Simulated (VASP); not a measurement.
## HfTeSe: relaxation of cell and atoms with PBE

The system is HfTeSe.

```
Hf Te Se
1.0
     4.46038    0.00000    0.00000
    -2.23019    3.86280    0.00000
     0.00000    0.00000    4.34751
Hf Te Se
1 1 1
Direct
  0.66667 0.33333 0.50000
  0.33333 0.66667 0.00000
  0.00000 0.00000 0.00000
```

The cell was built by a generator and needn't be a form met in nature.

* Program: VASP 6.6.1
* Task: relaxation of cell and atoms
* Functional: PBE
* Potentials or basis: VASP PAW PBE potentials, release 64 (Hf_pv, Te, Se)
* Cutoff: 520 eV
* k mesh: 4 × 4 × 4
* Occupations: gaussian, width 0.15 eV
* Spin: no spin polarisation
* Further INCAR settings: PREC = Normal; ALGO = Fast; EDIFF = 0.0001; IBRION = 2; EDIFFG = -0.08; NSW = 24; ISIF = 3

* Relaxed volume: 23.27 Å³/atom
* Relaxed cell: a = 5.179 Å, b = 5.179 Å, c = 3.006 Å, α = 90.00°, β = 90.00°, γ = 120.00°
* Space group after relaxing (to 0.05 Å): P-6m2 (No. 187)
* Energy gained by relaxing: 776.6 meV/atom
* Ionic steps: 11
* Pressure after relaxing: 0.0 GPa
* Band gap on the k mesh: none (metal or under the smearing width)

Stress tensor (GPa, compression positive):
```
-0.10  0.00  0.00
 0.00 -0.10  0.00
 0.00  0.00  0.11
```

The path:
```csv
step,energy change (eV),largest force (eV/Å),pressure (GPa),volume (Å³)
1,0.0000,0.0000,5.72,74.91
2,-1.4147,0.0000,-7.59,83.56
3,-1.5331,0.0000,-11.12,87.27
4,-1.5407,0.0000,-9.69,85.51
5,-2.3257,0.0000,0.30,69.70
6,-2.3178,0.0000,-1.46,71.01
7,-2.3292,0.0000,-0.49,70.20
8,-2.3279,0.0000,-0.23,69.85
9,-2.3294,0.0000,-0.35,70.10
10,-2.3297,0.0000,0.16,69.64
11,-2.3299,0.0000,-0.03,69.82
```

Final structure:
```yaml
crystal:
  lattice:
    - [5.17857, 0.00000, 0.00000]
    - [-2.58928, 4.48477, 0.00000]
    - [0.00000, 0.00000, 3.00646]
  atoms:
    - { symbol: Hf, position: [0.66667, 0.33333, 0.50000] }
    - { symbol: Te, position: [0.33333, 0.66667, 0.00000] }
    - { symbol: Se, position: [0.00000, 0.00000, 0.00000] }
```

Levels at points of the mesh, in eV from the Fermi level:
```csv
k point,band 7,band 8,band 9,band 10,band 11,band 12,band 13,band 14,band 15
"(0.00, 0.00, 0.00)",-6.24,-3.20,-2.91,-2.91,0.44,0.87,2.42,2.42,2.91
"(0.50, 0.00, 0.00)",-6.46,-2.14,-2.05,-1.76,0.45,0.56,2.33,2.55,2.85
"(0.00, 0.00, 0.50)",-4.25,-4.02,-4.02,-3.11,-3.11,-0.31,-0.31,2.99,3.35
"(0.50, 0.00, 0.50)",-5.76,-5.33,-3.49,-1.07,-0.49,0.35,0.83,1.20,1.40
```

Run time: 24 s on 2 MPI ranks on AMD EPYC 9R45 96-Core Processor (Zen 5), on a shared host, peak memory 0.14 GiB a rank.

Caveat: the k mesh is coarse (spacing up to 0.41 Å⁻¹), so the values aren't converged. Spin-orbit coupling is left out, which matters for the levels of Hf, Te.
